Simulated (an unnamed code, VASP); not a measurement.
# Cross-check of Ru (110) slab (three-index Miller notation) between VASP and the unnamed code

Wanted: the spread between two codes on one cell, functional and k mesh. The cell is taken from a series of runs on this material, whose earlier steps may have relaxed, scaled, displaced or heated it; both programs get it as it stands.

Calculated with the unnamed code; plane waves, with VASP 6.6.1 beside it; PBE.

### 1. Starting point

The cell holds 20 atoms: 20 Ru. Its edges and angles: a = 4.703 Å, b = 4.280 Å, c = 27.218 Å, α = 90.0°, β = 90.0°, γ = 90.0°. It derives from Ru. Slab of Ru cut on (1 1 0), 12.2 A thick, 1 x 1 surface cells, both faces free; (so at first; earlier steps may have moved the atoms). Lattice constants are starting values near those of PBE. Vacuum lies along c.

### 2. VASP: single point, PBE

With cell and atoms fixed, the geometry can't cause a difference; cores, projectors, grids and the points listed under the comparison can.

Lines of VASP's logs that name or quote its potential files are left out.

Contents of INCAR:

```
SYSTEM = Ru
PREC = Accurate
ENCUT = 400
EDIFF = 1E-06
NELM = 120
ISMEAR = -1
SIGMA = 0.1
LREAL = .FALSE.
ALGO = Normal
GGA = PE
NBANDS = 173
LASPH = .TRUE.
LORBIT = 11
LWAVE = .FALSE.
LCHARG = .FALSE.
ISIF = 2
GGA_COMPAT = .FALSE.
KPAR = 4
```

Contents of POSCAR:

```
Ru
1.0
    4.7025200000      0.0000000000      0.0000000000
    0.0000000000      4.2800000000      0.0000000000
    0.0000000000      0.0000000000     27.2175000000
Ru
20
Direct
    0.0040500000      0.0000000000      0.2780000000
    0.3292800000      0.5000000000      0.2780000000
    0.5073500000      0.0000000000      0.3246200000
    0.8259800000      0.5000000000      0.3246200000
    0.9996300000      0.0000000000      0.3743300000
    0.3337000000      0.5000000000      0.3743300000
    0.5005400000      0.0000000000      0.4248900000
    0.8327900000      0.5000000000      0.4248900000
    0.9997000000      0.0000000000      0.4749900000
    0.3336300000      0.5000000000      0.4749900000
    0.4997000000      0.0000000000      0.5250100000
    0.8336300000      0.5000000000      0.5250100000
    0.0005400000      0.0000000000      0.5751100000
    0.3327900000      0.5000000000      0.5751100000
    0.4996300000      0.0000000000      0.6256700000
    0.8337000000      0.5000000000      0.6256700000
    0.0073500000      0.0000000000      0.6753800000
    0.3259800000      0.5000000000      0.6753800000
    0.5040500000      0.0000000000      0.7220000000
    0.8292800000      0.5000000000      0.7220000000
```

Contents of KPOINTS:

```
Automatic mesh
0
Gamma
8 8 1
0 0 0
```

Potentials, in the order of the species: Ru_pv (PBE family, release 64).

On the command line:

```
> mpirun -np 4 vasp_std
```

Numbers of over 12 decimals in the logs are rounded to 6 here.

Output:

```text
[banner, memory and clock lines left out]
running    4 mpi-ranks, on    1 nodes
 distrk:  each k-point on    1 cores,    4 groups
 distr:  one band on    1 cores,    1 groups

 POSCAR found type information on POSCAR Ru
 POSCAR found :  1 types and      20 ions
|                                                                             |
|               ----> ADVICE to this user running VASP <----                  |
|                                                                             |
|     You have a (more or less) 'large supercell' and for larger cells it     |
|     might be more efficient to use real-space projection operators.         |
|     Therefore, try LREAL= Auto in the INCAR file.                           |
|     Mind: For very accurate calculation, you might also keep the            |
|     reciprocal projection scheme (i.e. LREAL=.FALSE.).                      |
|                                                                             |

 LDA part: xc-table for (Slater+PW92), standard interpolation
 POSCAR, INCAR and KPOINTS ok, starting setup
 FFT: planning ... GRIDC
 FFT: planning ... GRID_SOFT
 FFT: planning ... GRID
 WAVECAR not read
 entering main loop
       N       E                     dE             d eps       ncg     rms          rms(c)
DAV:   1     0.283382574998E+04    0.28338E+04   -0.15841E+05 11034   0.134E+03
DAV:   2    -0.851379458353E+02   -0.29190E+04   -0.28037E+04  9249   0.451E+02
DAV:   3    -0.187102747690E+03   -0.10196E+03   -0.95858E+02 10546   0.813E+01
DAV:   4    -0.190423431923E+03   -0.33207E+01   -0.32812E+01 10154   0.121E+01
DAV:   5    -0.190601257106E+03   -0.17783E+00   -0.17771E+00 11790   0.230E+00    0.523E+01
DAV:   6    -0.218417624190E+03   -0.27816E+02   -0.94135E+01  9939   0.461E+01    0.532E+01
DAV:   7    -0.254914931020E+03   -0.36497E+02   -0.13944E+02 10654   0.690E+01    0.803E+01
DAV:   8    -0.183224623021E+03    0.71690E+02   -0.69060E+01 10321   0.280E+01    0.230E+01
DAV:   9    -0.183846486638E+03   -0.62186E+00   -0.38496E+01  9887   0.255E+01    0.245E+01
DAV:  10    -0.177496251286E+03    0.63502E+01   -0.96935E+00 10022   0.135E+01    0.117E+01
DAV:  11    -0.176727082025E+03    0.76917E+00   -0.13107E+00 10072   0.557E+00    0.800E+00
DAV:  12    -0.176684009254E+03    0.43073E-01   -0.21061E-01 10267   0.212E+00    0.723E+00
DAV:  13    -0.176689609468E+03   -0.56002E-02   -0.16574E-01  9818   0.282E+00    0.605E+00
DAV:  14    -0.176585032071E+03    0.10458E+00   -0.10808E-01  9692   0.194E+00    0.325E+00
[...]
DAV:  23    -0.176536137988E+03   -0.14234E-03   -0.24031E-05  8143   0.134E-02    0.190E-02
DAV:  24    -0.176536216745E+03   -0.78756E-04   -0.77784E-06  7557   0.797E-03    0.574E-03
DAV:  25    -0.176536338189E+03   -0.12144E-03   -0.12206E-05  7193   0.530E-03    0.676E-03
DAV:  26    -0.176536372761E+03   -0.34572E-04   -0.84302E-07  6035   0.196E-03    0.650E-03
DAV:  27    -0.176536416566E+03   -0.43805E-04   -0.19541E-06  6177   0.335E-03    0.178E-03
DAV:  28    -0.176536433249E+03   -0.16683E-04   -0.74687E-07  6002   0.116E-03    0.125E-03
DAV:  29    -0.176536435251E+03   -0.20027E-05   -0.83511E-08  5148   0.496E-04    0.967E-04
DAV:  30    -0.176536436101E+03   -0.84928E-06   -0.75484E-08  5030   0.494E-04
   1 F= -.17653644E+03 E0= -.17615041E+03  d E =-.772056E+00
```

Hardware: 4 MPI ranks of AMD EPYC 9R14 (Zen 4), shared host.

OUTCAR, selected parts (step 2):

```text
ion  position               nearest neighbor table
   1  0.004  0.000  0.278-   5 2.62   4 2.63   4 2.63   2 2.63   2 2.63   3 2.66   3 2.69
   2  0.329  0.500  0.278-   6 2.62   3 2.63   3 2.63   1 2.63   1 2.63   4 2.66   4 2.69
   3  0.507  0.000  0.325-   4 2.61   4 2.61   2 2.63   2 2.63   1 2.66   6 2.66   6 2.66   5 2.68
                             1 2.69   7 2.73   5 2.74
   4  0.826  0.500  0.325-   3 2.61   3 2.61   1 2.63   1 2.63   2 2.66   5 2.66   5 2.66   6 2.68
                             2 2.69   8 2.73   6 2.74
   5  1.000  0.000  0.374-   1 2.62   6 2.65   6 2.65   4 2.66   4 2.66   8 2.66   8 2.66   3 2.68
                             7 2.72   7 2.73   9 2.74   3 2.74
   6  0.334  0.500  0.374-   2 2.62   5 2.65   5 2.65   3 2.66   3 2.66   7 2.66   7 2.66   4 2.68
                             8 2.72   8 2.73  10 2.74   4 2.74
   7  0.501  0.000  0.425-   8 2.65   8 2.65  10 2.66  10 2.66   6 2.66   6 2.66   9 2.71   5 2.72
                             9 2.72  11 2.73   5 2.73   3 2.73
   8  0.833  0.500  0.425-   7 2.65   7 2.65   9 2.66   9 2.66   5 2.66   5 2.66  10 2.71   6 2.72
                            10 2.72  12 2.73   6 2.73   4 2.73
   9  1.000  0.000  0.475-  12 2.65  12 2.65  10 2.65  10 2.65   8 2.66   8 2.66   7 2.71  11 2.72
                            11 2.72   7 2.72  13 2.73   5 2.74
  10  0.334  0.500  0.475-  11 2.65  11 2.65   9 2.65   9 2.65   7 2.66   7 2.66   8 2.71  12 2.72
                            12 2.72   8 2.72  14 2.73   6 2.74
  11  0.500  0.000  0.525-  10 2.65  10 2.65  12 2.65  12 2.65  14 2.66  14 2.66  13 2.71   9 2.72
                             9 2.72  13 2.72   7 2.73  15 2.74
  12  0.834  0.500  0.525-   9 2.65   9 2.65  11 2.65  11 2.65  13 2.66  13 2.66  14 2.71  10 2.72
                            10 2.72  14 2.72   8 2.73  16 2.74
  13  0.001  0.000  0.575-  14 2.65  14 2.65  12 2.66  12 2.66  16 2.66  16 2.66  11 2.71  15 2.72
                            11 2.72   9 2.73  15 2.73  17 2.73
  14  0.333  0.500  0.575-  13 2.65  13 2.65  11 2.66  11 2.66  15 2.66  15 2.66  12 2.71  16 2.72
                            12 2.72  10 2.73  16 2.73  18 2.73
  15  0.500  0.000  0.626-  19 2.62  16 2.65  16 2.65  18 2.66  18 2.66  14 2.66  14 2.66  17 2.68
                            13 2.72  13 2.73  11 2.74  17 2.74
  16  0.834  0.500  0.626-  20 2.62  15 2.65  15 2.65  17 2.66  17 2.66  13 2.66  13 2.66  18 2.68
                            14 2.72  14 2.73  12 2.74  18 2.74
  17  0.007  0.000  0.675-  18 2.61  18 2.61  20 2.63  20 2.63  19 2.66  16 2.66  16 2.66  15 2.68
                            19 2.69  13 2.73  15 2.74
  18  0.326  0.500  0.675-  17 2.61  17 2.61  19 2.63  19 2.63  20 2.66  15 2.66  15 2.66  16 2.68
                            20 2.69  14 2.73  16 2.74
  19  0.504  0.000  0.722-  15 2.62  18 2.63  18 2.63  20 2.63  20 2.63  17 2.66  17 2.69
  20  0.829  0.500  0.722-  16 2.62  17 2.63  17 2.63  19 2.63  19 2.63  18 2.66  18 2.69

  LATTYP: Found a simple orthorhombic cell.
 ALAT       =     4.2800000000
 B/A-ratio  =     1.0987196262
 C/A-ratio  =     6.3592289720

 Subroutine GETGRP returns: Found  8 space group operations
 (whereof  2 operations were pure point group operations)

The static configuration has the point symmetry C_1h.
 The point group associated with its full space group is D_2h.

 Found     25 irreducible k-points:

   k-points           NKPTS =     25   k-points in BZ     NKDIM =     25   number of bands    NBANDS=    173

   dimension x,y,z NGX =    32 NGY =   28 NGZ =  180
   dimension x,y,z NGXF=    64 NGYF=   56 NGZF=  360

   ENCUT  =  400.0 eV  29.40 Ry    5.42 a.u.   7.67  6.98 44.38*2*pi/ulx,y,z

   NELECT =     280.0000    total number of electrons

 k-points in reciprocal lattice and weights: Automatic mesh
   0.00000000  0.00000000  0.00000000       0.016
   0.12500000  0.00000000  0.00000000       0.031
   0.25000000  0.00000000  0.00000000       0.031
   0.37500000  0.00000000  0.00000000       0.031
   0.50000000  0.00000000  0.00000000       0.016
   0.00000000  0.12500000  0.00000000       0.031
   0.12500000  0.12500000  0.00000000       0.062
   0.25000000  0.12500000  0.00000000       0.062
   0.37500000  0.12500000  0.00000000       0.062
[...]
0.37500000  0.50000000  0.00000000       0.031
   0.50000000  0.50000000  0.00000000       0.016

 average (electrostatic) potential at core
       1 -75.4572       2 -75.4572       3 -75.9099       4 -75.9099       5 -75.9227
       6 -75.9227       7 -75.9181       8 -75.9181       9 -75.8801      10 -75.8801
      11 -75.8801      12 -75.8801      13 -75.9181      14 -75.9181      15 -75.9227
      16 -75.9227      17 -75.9099      18 -75.9099      19 -75.4572      20 -75.4572

 E-fermi :   4.1898

 k-point     1 :       0.0000    0.0000    0.0000
  band No.  band energies     occupation
    ...
    139       4.0596      1.57246
    140       4.1128      1.36729
    141       4.1988      0.95501
    142       4.2139      0.87997
    143       4.2215      0.84302
    144       4.3776      0.26526
    145       4.4753      0.10883
    146       4.5905      0.03575
    147       4.7793      0.00549
    148       5.0284      0.00046
    ...

 k-point     2 :       0.1250    0.0000    0.0000
  band No.  band energies     occupation
    ...
    138       3.8002      1.96019
    139       3.9180      1.87615
    140       4.1531      1.18171
    141       4.1538      1.17830
    142       4.1899      0.99947
    143       4.3098      0.46295
    144       4.4779      0.10626
    145       4.4803      0.10380
    146       4.5189      0.07176
    147       4.8829      0.00195
    ...

 k-point     3 :       0.2500    0.0000    0.0000
  band No.  band energies     occupation
    ...
    138       3.8330      1.94512
    139       4.0322      1.65723
    140       4.0451      1.61922
    141       4.1492      1.20015
    142       4.1606      1.14523
    143       4.3277      0.40233
    144       4.4809      0.10325
    145       4.5306      0.06409
    146       4.5614      0.04752
    147       4.6842      0.01416
    ...

  Total       -8.3604748     -5.0471969     -1.7998550     -0.0000000      0.0000000     -0.0000000
  in kB      -24.4522526    -14.7617612     -5.2641161     -0.0000000      0.0000000     -0.0000000
  external PRESSURE =     -14.8260433 kB  Pullay stress =       0.0000000 kB

  energy-cutoff  :      400.00
  volume of cell :      547.80
      direct lattice vectors                 reciprocal lattice vectors
     4.702520000  0.000000000  0.000000000     0.212651940  0.000000000  0.000000000
     0.000000000  4.280000000  0.000000000     0.000000000  0.233644860  0.000000000
     0.000000000  0.000000000 27.217500000     0.000000000  0.000000000  0.036741067

 POSITION                                       TOTAL-FORCE (eV/Angst)
 -----------------------------------------------------------------------------------
      0.01905      0.00000      7.56646        -0.025441      0.000000     -0.028792
      1.54845      2.14000      7.56646         0.025441     -0.000000     -0.028792
      2.38582      0.00000      8.83534         0.043090      0.000000      0.027577
      3.88419      2.14000      8.83534        -0.043090      0.000000      0.027577
      4.70078      0.00000     10.18833         0.040420     -0.000000     -0.001673
      1.56923      2.14000     10.18833        -0.040420     -0.000000     -0.001673
      2.35380      0.00000     11.56444        -0.005219     -0.000000      0.011959
      3.91621      2.14000     11.56444         0.005219     -0.000000      0.011959
      4.70111      0.00000     12.92804         0.003743      0.000000      0.019548
      1.56890      2.14000     12.92804        -0.003743      0.000000      0.019548
      2.34985      0.00000     14.28946         0.003743      0.000000     -0.019548
      3.92016      2.14000     14.28946        -0.003743      0.000000     -0.019548
      0.00254      0.00000     15.65306        -0.005219     -0.000000     -0.011959
      1.56495      2.14000     15.65306         0.005219      0.000000     -0.011959
      2.34952      0.00000     17.02917         0.040420      0.000000      0.001673
      3.92049      2.14000     17.02917        -0.040420     -0.000000      0.001673
      0.03456      0.00000     18.38216         0.043090     -0.000000     -0.027577
      1.53293      2.14000     18.38216        -0.043090     -0.000000     -0.027577
      2.37031      0.00000     19.65104        -0.025441      0.000000      0.028792
      3.89971      2.14000     19.65104         0.025441      0.000000      0.028792
 -----------------------------------------------------------------------------------
    total drift:                                0.000493      0.000000      0.000012

  FREE ENERGIE OF THE ION-ELECTRON SYSTEM (eV)
  ---------------------------------------------------
  free  energy   TOTEN  =      -176.5364361006 eV

  energy  without entropy=     -175.7643803310  energy(sigma->0) =     -176.15040822

 total charge
# of ion       s       p       d       tot
------------------------------------------
    1        0.373   6.164   6.002  12.539
    2        0.373   6.164   6.002  12.539
    3        0.409   6.291   5.945  12.645
    4        0.409   6.291   5.945  12.645
    5        0.400   6.305   5.953  12.659
    6        0.400   6.305   5.953  12.659
    7        0.400   6.306   5.935  12.641
    8        0.400   6.306   5.935  12.641
    9        0.401   6.308   5.940  12.649
   10        0.401   6.308   5.940  12.649
   11        0.401   6.308   5.940  12.649
   12        0.401   6.308   5.940  12.649
   13        0.400   6.306   5.935  12.641
   14        0.400   6.306   5.935  12.641
   15        0.400   6.305   5.953  12.659
   16        0.400   6.305   5.953  12.659
   17        0.409   6.291   5.945  12.645
   18        0.409   6.291   5.945  12.645
   19        0.373   6.164   6.002  12.539
   20        0.373   6.164   6.002  12.539
--------------------------------------------------
tot          7.934 125.497 119.103 252.534

[... 3 further parts left out ...]
```

(Part 1 of 2 ends here.)

[Lines on the potential files, build, host, timing and source positions are cut from VASP's logs without a mark.]

[Logs are printed without paths, hosts, clocks, repeated set-up lines and the standing remarks that a program may print on its own settings, such as how far it seeks lower states.]

[Hosts, paths, dates, database ids (printed as entryN), source tags and the programs' standing remarks are cut or masked in the printed files.]

[VASP runs that did not converge can be left out without a line of their own.]
